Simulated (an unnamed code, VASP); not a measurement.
## ZrB2 (ZrB2 strained to the junction's net) in two plane-wave programs

One calculation is typed for both programs; each brings its own data sets. How far apart do they land? The structure shown is the end of the unnamed-code relaxation below.

Method: plane waves, with VASP 6.6.1 beside it; PBE, in the unnamed code.

### 1. Starting point

It takes space group P6/mmm (No. 191, hexagonal). The conventional cell has a = 3.274 Å, b = 3.274 Å, c = 3.481 Å, α = 90.00°, β = 90.00°, γ = 120.00°. Nearest to Zr lie 12 B at 2.57 Å. Nearest to B lie 3 B at 1.89 Å and 6 Zr at 2.57 Å. Farther neighbours are not listed.

Coordinates:

```cif
data_structure
_symmetry_space_group_name_H-M 'P6/mmm'
_symmetry_Int_Tables_number 191
_cell_length_a 3.2740
_cell_length_b 3.2740
_cell_length_c 3.4813
_cell_angle_alpha 90.000
_cell_angle_beta 90.000
_cell_angle_gamma 120.000
_cell_volume 32.32
loop_
_atom_site_label
_atom_site_type_symbol
_atom_site_symmetry_multiplicity
_atom_site_Wyckoff_symbol
_atom_site_fract_x
_atom_site_fract_y
_atom_site_fract_z
_atom_site_occupancy
Zr1 Zr 1 a 0.00000 0.00000 0.00000 1
B1 B 2 d 0.33333 0.66667 0.50000 1
```

### 2. The unnamed code: relaxation, PBE

The unnamed code runs on its default PAW (the set named soft_2) files.

This run makes the geometry at which the two programs are then compared.

input.yaml

```yaml
crystal:
  lattice:
    - [3.274, 0.0, 0.0]
    - [-1.637, 2.835367172, 0.0]
    - [0.0, 0.0, 3.4765440252]
  atoms:
    - { symbol: Zr, position: [0.0, 0.0, 0.0] }
    - { symbol: B, position: [0.3333333333, 0.6666666667, 0.5] }
    - { symbol: B, position: [0.6666666667, 0.3333333333, 0.5] }
kpoints:
  mp_grid: { grid: [12, 12, 9] }
scf:
  occupations: { method: fermi_dirac, width: 0.1 }
  max_iter: 150
hamiltonian:
  xc: pbe
relax:
  f_tol: 0.01
  max_steps: 40
  cell: { fix: [a, b, angles] }
```

Started as:

```
> dft run input.yaml --threads 4 --pin off --max-ram 16384MiB --backend cpu --events-out ev --progress --plain --runs-dir out
```

Numbers of over 12 decimals in the logs are rounded to 6 here.

What it wrote:

```text
Engine: dft, aarch64-unknown-linux-gnu
Pseudopotentials: kind: paw
Pseudopotential: Zr, paw, valence charge 12, recommended cutoff 420 eV (normal), Zr.paw
Pseudopotential: B, paw, valence charge 3, recommended cutoff 420 eV (normal), B.paw
Functional definition: PBE
  parameter kappa = 0.804
  parameter beta = 0.066725
  exchange = pbe_x(kappa = kappa, mu = beta*pi^2/3)
  correlation = pbe_c(beta = beta)
Crystal: 3 atoms, lattice volume = 32.273 Å³
Basis set: ecut = 420 eV, 635 PW (Γ), exchange–correlation on 48×48×48 points (8 copies of the dense FFT grid, shifted against one another)
Bands: 13, of which v1, the nominal top of the filled ones, is band 9 counted from 1 (8 counted from 0)
Symmetry: 24 space group operations
Space group: P6/mmm (ITA 191), of the structure as read, at distance tolerance 3.2e-5 Å
k-points: 95 of 1296
Non-local potential: Zr, projectors of the file, l = 0: 3, l = 1: 2, l = 2: 2, l = 3: 2
Non-local potential: B, projectors of the file, l = 0: 2, l = 1: 2, l = 2: 1
PAW form: soft (Blöchl's): semilocal exchange-correlation on the pseudo side does not see the compensation charge
PAW one-centre angular grid: Zr, 590 points (default); XC on 64 Gauss nodes
PAW one-centre angular grid: B, 110 points (default); XC on 64 Gauss nodes
Initial density: superposition of atomic densities (neutral atoms: chi_scale 0, normalization atom), corrected by the library's trained network
Initial wavefunctions: pseudopotential atomic-orbital guess
Functional: x = pbe(κ = 0.804, μ = 0.219515), c = pbe(β = 0.066725)
SCF iter   1: F=—  HF=-4498.622689 eV  |F-HF|=—  |Δ(HF+E_count)|=         —  Δρ=1.90e-3  dr2=1.31e-3  ethr=1.77e-3  ⟨swp⟩=4.7  Hψ=5976  notcnv=0
preconditioner: auto → none  [metal: Δε(μ)=0.161 eV  Ē_g=8.561 eV  σ=0.100 eV  W_gap=0.38  n_scr=8 (ndim 8)  ℏωp=20.7 eV  f_vac=0.000  D(μ)=0.29/eV (n_scr^D=0)  sad-step TF]
SCF iter   2: F=—  HF=-4498.622515 eV  |F-HF|=—  |Δ(HF+E_count)|=   1.74e-4  Δρ=1.05e-3  dr2=4.10e-4  ethr=7.28e-6  ⟨swp⟩=2.4  Hψ=2653  notcnv=0
SCF iter   3: F=—  HF=-4498.622493 eV  |F-HF|=—  |Δ(HF+E_count)|=   2.21e-5  Δρ=2.88e-4  dr2=2.59e-5  ethr=2.28e-6  ⟨swp⟩=2.0  Hψ=1711  notcnv=0
SCF iter   4: F=—  HF=-4498.622489 eV  |F-HF|=—  |Δ(HF+E_count)|=   3.80e-6  Δρ=8.81e-5  dr2=3.62e-6  ethr=1.44e-7  ⟨swp⟩=2.0  Hψ=2016  notcnv=0
SCF iter   5: F=—  HF=-4498.622489 eV  |F-HF|=—  |Δ(HF+E_count)|=   8.22e-7  Δρ=2.91e-5  dr2=1.42e-7  ethr=2.01e-8  ⟨swp⟩=2.0  Hψ=1695  notcnv=0
SCF iter   6: F=-4498.622489 eV  HF=-4498.622489 eV  |F-HF|=1.26e-9  |Δ(HF+E_count)|=   4.30e-8  Δρ=2.77e-6  dr2=2.24e-9  ethr=5.56e-10  ⟨swp⟩=4.0  Hψ=4167  notcnv=0
SCF 1 converged in 6 iterations: F = -4498.622489 eV  dr2 = 2.24e-9
  greatest PAW one-centre occupation: 0.996 electrons in one spin orbital (limit 2), on the Zr atom at site 0 (counted from 0), in its partial waves of l = 0
relax step   1: F+E_penalty+E_count = -4498.62248858 eV  Δ(F+E_penalty+E_count) = +0.000e0 eV  max|allowed force component| = 1.357e-16 eV/Å  Δτ_max = 0.0000 Å  P = -10.377 GPa  Ω = 32.273 Å³  fix = [a, b, alpha, beta, gamma]  reactions: a -15.837, b -15.837 GPa  (6 SCF iters, dr2 threshold 1.00e-7 eV, accepted)
[...]
relax step   2: F+E_penalty+E_count = -4498.62237102 eV  Δ(F+E_penalty+E_count) = +1.176e-4 eV  max|allowed force component| = 2.405e-16 eV/Å  Δτ_max = 0.0000 Å  P = -10.929 GPa  Ω = 32.365 Å³  energy of the carried Pulay correction = -1.065e-4 eV  fix = [a, b, alpha, beta, gamma]  (4 SCF iters, dr2 threshold 3.00e-7 eV, rejected (line search))
[...]
relax step   3: F+E_penalty+E_count = -4498.62251198 eV  Δ(F+E_penalty+E_count) = -2.340e-5 eV  max|allowed force component| = 8.018e-17 eV/Å  Δτ_max = 0.0000 Å  P = -10.646 GPa  Ω = 32.317 Å³  energy of the carried Pulay correction = -5.160e-5 eV  fix = [a, b, alpha, beta, gamma]  reactions: a -15.967, b -15.967 GPa  (6 SCF iters, accepted)
[...]
relax step   4: F+E_penalty+E_count = -4498.62255859 eV  Δ(F+E_penalty+E_count) = -4.661e-5 eV  max|allowed force component| = 2.159e-16 eV/Å  Δτ_max = 0.0000 Å  P = -10.644 GPa  Ω = 32.317 Å³  fix = [a, b, alpha, beta, gamma]  reactions: a -15.967, b -15.967 GPa  stress off target by 1.38e-3 GPa on what of the cell is left free  SCF on the basis re-selected at this cell (its energy is not comparable with the rows above)  (4 SCF iters)
basis re-selected at this cell: Δ(F+E_penalty+E_count) = -4.661e-5 eV, ΔP = +0.002 GPa vs the last step (what re-selecting the basis moved, of the pressure what is left beyond the Pulay correction that the steps carried, after the strain that the cell walked since its last selection, with what the two solves' SCF thresholds leave and, on support functions, any second-order correction that the steps lacked; it is no m [...]
SCF converged after 4 iterations
Free energy (F): -4498.622559 eV
Harris-Foulkes:  -4498.622559 eV  (|F-HF|=5.46e-12)
Internal energy: -4498.612576 eV  (E = F + TS)
E sigma→0 (E₀):  -4498.617567 eV
Entropy (-TS):   -0.009982 eV (-3.327 meV/atom)
Fermi energy:    15.014358 eV
--- Per-component energies (eV) ---
  E_band       = -39.434626
  E_kinetic    = 430.364137
  E_local      = -581.007692  (includes V_loc(G=0)·N_el)
  E_nonlocal   = 100.143725
  E_hartree    = 182.683332
  E_xc         = -227.387443
  E_vxc        = -269.288943  (∫ρ·V_xc dr)
  E_paw        = -3110.633114  (= ΣΔE_a)
  E_vpaw       = -85.012547  (= ΣTr[D̂ρ^β])
  E_aug_tail   = 0.000016  (compensation charges beyond the density's cutoff)
  E_ewald      = -1292.775535
  E_smearing   = -0.009982  (= −TS)
  E_closure    = 0.000000  (closes the sum)
  Σ components = -4498.622559   (vs F -4498.622559, Δ=0.00e0)
--- Forces (eV/Å), atoms counted from 1 ---
  atom   1  Zr     0.00000000     0.00000000     0.00000000
  atom   2  B      0.00000000    -0.00000000     0.00000000
  atom   3  B      0.00000000     0.00000000     0.00000000
  max |Σ_I F_I| component: 1.11e-16 eV/Å
--- Stress (GPa, compression-positive) ---
      -15.966622      -0.000000       0.000000
        0.000000     -15.966622       0.000000
        0.000000       0.000000       0.001376
  P = ⅓ Tr σ = -10.6440 GPa (-106.440 kbar)
--- Relaxed structure (3 steps of the walk, 2 accepted, 1 SCFs on fresh bases) ---
  F+E_penalty+E_count = -4498.62255859 eV   max|allowed force component| = 2.159e-16 eV/Å   (the final SCF, on the basis selected at the relaxed cell)
  cell:  # Å, volume = 32.3172 Å³
    - [3.274000, 0, 0.0]
    - [-1.637000, 2.835367, 0.0]
    - [0.0, 0.0, 3.481334]
  atoms:
    - { symbol: Zr, position: [0, 0, 0.0] }
    - { symbol: B, position: [0.333333, 0.666667, 0.5] }
    - { symbol: B, position: [0.666667, 0.333333, 0.5] }
```

Wall time 3.1 s (4 threads of Arm Neoverse V1, shared host); peak memory 0.36 GiB.

### 3. VASP: single point, PBE

The same cell, functional, mesh and smearing now go to VASP, with its own data sets.

Lines of VASP's logs that name or quote its potential files are left out.

INCAR

```
SYSTEM = ZrB2
PREC = Accurate
ENCUT = 500
EDIFF = 1E-06
NELM = 120
ISMEAR = -1
SIGMA = 0.1
LREAL = .FALSE.
ALGO = Normal
GGA = PE
NBANDS = 15
LASPH = .TRUE.
LORBIT = 11
LWAVE = .FALSE.
LCHARG = .FALSE.
ISIF = 2
GGA_COMPAT = .FALSE.
```

POSCAR

```
ZrB2
1.0
    3.2740000000      0.0000000000      0.0000000000
   -1.6370000000      2.8353671720      0.0000000000
    0.0000000000      0.0000000000      3.4813343605
Zr B
1 2
Direct
    0.0000000000      0.0000000000      0.0000000000
    0.3333333333      0.6666666667      0.5000000000
    0.6666666667      0.3333333333      0.5000000000
```

KPOINTS

```
Automatic mesh
0
Gamma
12 12 9
0 0 0
```

Potentials, in the order of the species: Zr_sv and B (PBE family, release 64).

Started as:

```
> mpirun -np 1 vasp_std
```

What it wrote:

```text
[banner, memory and clock lines left out]
running    1 mpi-ranks, on    1 nodes
 distrk:  each k-point on    1 cores,    1 groups
 distr:  one band on    1 cores,    1 groups

 POSCAR found type information on POSCAR ZrB
 POSCAR found :  2 types and       3 ions
 LDA part: xc-table for (Slater+PW92), standard interpolation
 POSCAR, INCAR and KPOINTS ok, starting setup
 FFT: planning ... GRIDC
 FFT: planning ... GRID_SOFT
 FFT: planning ... GRID
 WAVECAR not read
 entering main loop
       N       E                     dE             d eps       ncg     rms          rms(c)
DAV:   1     0.100598193911E+03    0.10060E+03   -0.94564E+03  2858   0.115E+03
DAV:   2    -0.229488306883E+02   -0.12355E+03   -0.11875E+03  3599   0.293E+02
DAV:   3    -0.272409318262E+02   -0.42921E+01   -0.42733E+01  4613   0.478E+01
DAV:   4    -0.273188825611E+02   -0.77951E-01   -0.77929E-01  3323   0.580E+00
DAV:   5    -0.273202395412E+02   -0.13570E-02   -0.13570E-02  4399   0.614E-01    0.199E+01
DAV:   6    -0.249222541002E+02    0.23980E+01   -0.59042E+00  3565   0.162E+01    0.787E+00
DAV:   7    -0.248829385231E+02    0.39316E-01   -0.67634E-01  4251   0.512E+00    0.275E+00
DAV:   8    -0.248849126417E+02   -0.19741E-02   -0.84098E-02  3485   0.247E+00    0.525E-01
DAV:   9    -0.248810847538E+02    0.38279E-02   -0.18154E-02  3591   0.102E+00    0.158E-01
DAV:  10    -0.248809968716E+02    0.87882E-04   -0.94545E-04  3526   0.278E-01    0.369E-02
DAV:  11    -0.248810065207E+02   -0.96491E-05   -0.38351E-05  3948   0.612E-02    0.984E-03
DAV:  12    -0.248810057978E+02    0.72296E-06   -0.19875E-06  2803   0.113E-02
   1 F= -.24881006E+02 E0= -.24876017E+02  d E =-.997663E-02
```

Parts of OUTCAR (step 3):

```text
ion  position               nearest neighbor table
   1  0.000  0.000  0.000-   2 2.57   3 2.57   2 2.57   3 2.57   3 2.57   3 2.57   2 2.57   2 2.57
                             3 2.57   3 2.57   2 2.57   2 2.57
   2  0.333  0.667  0.500-   3 1.89   3 1.89   3 1.89   1 2.57   1 2.57   1 2.57   1 2.57   1 2.57
                             1 2.57
   3  0.667  0.333  0.500-   2 1.89   2 1.89   2 1.89   1 2.57   1 2.57   1 2.57   1 2.57   1 2.57
                             1 2.57

  LATTYP: Found a hexagonal cell.
 ALAT       =     3.2740000000
 C/A-ratio  =     1.0633275383

 Subroutine GETGRP returns: Found 24 space group operations
 (whereof 24 operations were pure point group operations)

The static configuration has the point symmetry D_6h.

 Found     95 irreducible k-points:

   k-points           NKPTS =     95   k-points in BZ     NKDIM =     95   number of bands    NBANDS=     15

   dimension x,y,z NGX =    24 NGY =   24 NGZ =   28
   dimension x,y,z NGXF=    48 NGYF=   48 NGZF=   56

   ENCUT  =  500.0 eV  36.75 Ry    6.06 a.u.   5.97  5.97  6.35*2*pi/ulx,y,z

   NELECT =      18.0000    total number of electrons

 k-points in reciprocal lattice and weights: Automatic mesh
   0.00000000  0.00000000  0.00000000       0.001
   0.08333333 -0.00000000  0.00000000       0.005
   0.16666667  0.00000000  0.00000000       0.005
   0.25000000 -0.00000000  0.00000000       0.005
   0.33333333  0.00000000  0.00000000       0.005
   0.41666667  0.00000000  0.00000000       0.005
   0.50000000 -0.00000000  0.00000000       0.002
   0.08333333  0.08333333  0.00000000       0.005
   0.16666667  0.08333333  0.00000000       0.009
[...]
0.33333333  0.25000000  0.44444444       0.019
   0.33333333  0.33333333  0.44444444       0.003

 average (electrostatic) potential at core
       1 -73.5343       2 -22.8376       3 -22.8376

 E-fermi :  10.0052

 k-point     1 :       0.0000    0.0000    0.0000
  band No.  band energies     occupation
    ...
      5      -2.4464      2.00000
      6       7.1530      2.00000
      7       7.1530      2.00000
      8       7.6498      2.00000
      9       7.9989      2.00000
     10      13.1584      0.00000
     11      13.1584      0.00000
     12      13.8543      0.00000
     13      14.2887      0.00000
     14      14.2887      0.00000
    ...

 k-point     2 :       0.0833   -0.0000    0.0000
  band No.  band energies     occupation
    ...
      5      -2.3153      2.00000
      6       6.7598      2.00000
      7       7.1618      2.00000
      8       7.7510      2.00000
      9       7.8508      2.00000
     10      13.0856      0.00000
     11      13.2881      0.00000
     12      13.3887      0.00000
     13      13.6056      0.00000
     14      14.4650      0.00000
    ...

 k-point     3 :       0.1667    0.0000    0.0000
  band No.  band energies     occupation
    ...
      5      -1.9353      2.00000
      6       5.8353      2.00000
      7       7.1637      2.00000
      8       7.5058      2.00000
      9       7.9700      2.00000
     10      12.3955      0.00000
     11      12.8955      0.00000
     12      13.1961      0.00000
     13      13.7707      0.00000
     14      15.6696      0.00000
    ...

  Total       -3.1936202     -3.1936202      0.0361860      0.0000000     -0.0000000      0.0000000
  in kB     -158.3288784   -158.3288784      1.7939796      0.0000000     -0.0000000      0.0000000
  external PRESSURE =    -104.9545924 kB  Pullay stress =       0.0000000 kB

  energy-cutoff  :      500.00
  volume of cell :       32.32
      direct lattice vectors                 reciprocal lattice vectors
     3.274000000  0.000000000  0.000000000     0.305436775  0.176344004  0.000000000
    -1.637000000  2.835367172  0.000000000     0.000000000  0.352688008  0.000000000
     0.000000000  0.000000000  3.481334361     0.000000000  0.000000000  0.287246181

 POSITION                                       TOTAL-FORCE (eV/Angst)
 -----------------------------------------------------------------------------------
      0.00000      0.00000      0.00000        -0.000000     -0.000000     -0.000000
     -0.00000      1.89024      1.74067         0.000000     -0.000000     -0.000000
      1.63700      0.94512      1.74067        -0.000000      0.000000      0.000000
 -----------------------------------------------------------------------------------
    total drift:                               -0.000000      0.000000     -0.000000

  FREE ENERGIE OF THE ION-ELECTRON SYSTEM (eV)
  ---------------------------------------------------
  free  energy   TOTEN  =       -24.8810057978 eV

  energy  without entropy=      -24.8710291657  energy(sigma->0) =      -24.87601748

 total charge
# of ion       s       p       d       tot
------------------------------------------
    1        2.157   6.021   1.720   9.898
    2        0.649   1.178   0.000   1.826
    3        0.649   1.178   0.000   1.826
--------------------------------------------------
tot          3.455   8.376   1.720  13.550

[... 3 further parts left out ...]
```

The run ends at a pressure of -10.50 GPa.

### 4. Comparison

Known differences besides the potentials themselves: the cutoff is 420 eV in the unnamed code and 500 eV in VASP; the unnamed code's pressure holds a Pulay correction, VASP's none. Total energies have different zeros and are not compared.

Compared:

```csv
quantity,unnamed code,VASP,difference
pressure (GPa),-10.64,-10.50,-0.15
```

### 5. What came out

| Quantity | Value |
| --- | --- |
| difference in pressure (single point, PBE) | -0.15 GPa |

In words: The difference in pressure is -0.15 GPa (single point, PBE), within the 1 GPa picked in this series as the mark of a large difference. How closely two codes agree says nothing of how well the functional describes the real material.

[Lines on the potential files, build, host, timing and source positions are cut from VASP's logs without a mark.]

[Logs are printed without paths, hosts, clocks, repeated set-up lines and the standing remarks that a program may print on its own settings, such as how far it seeks lower states.]

[Hosts, paths, dates, database ids (printed as entryN), source tags and the programs' standing remarks are cut or masked in the printed files.]

[VASP runs that did not converge can be left out without a line of their own.]
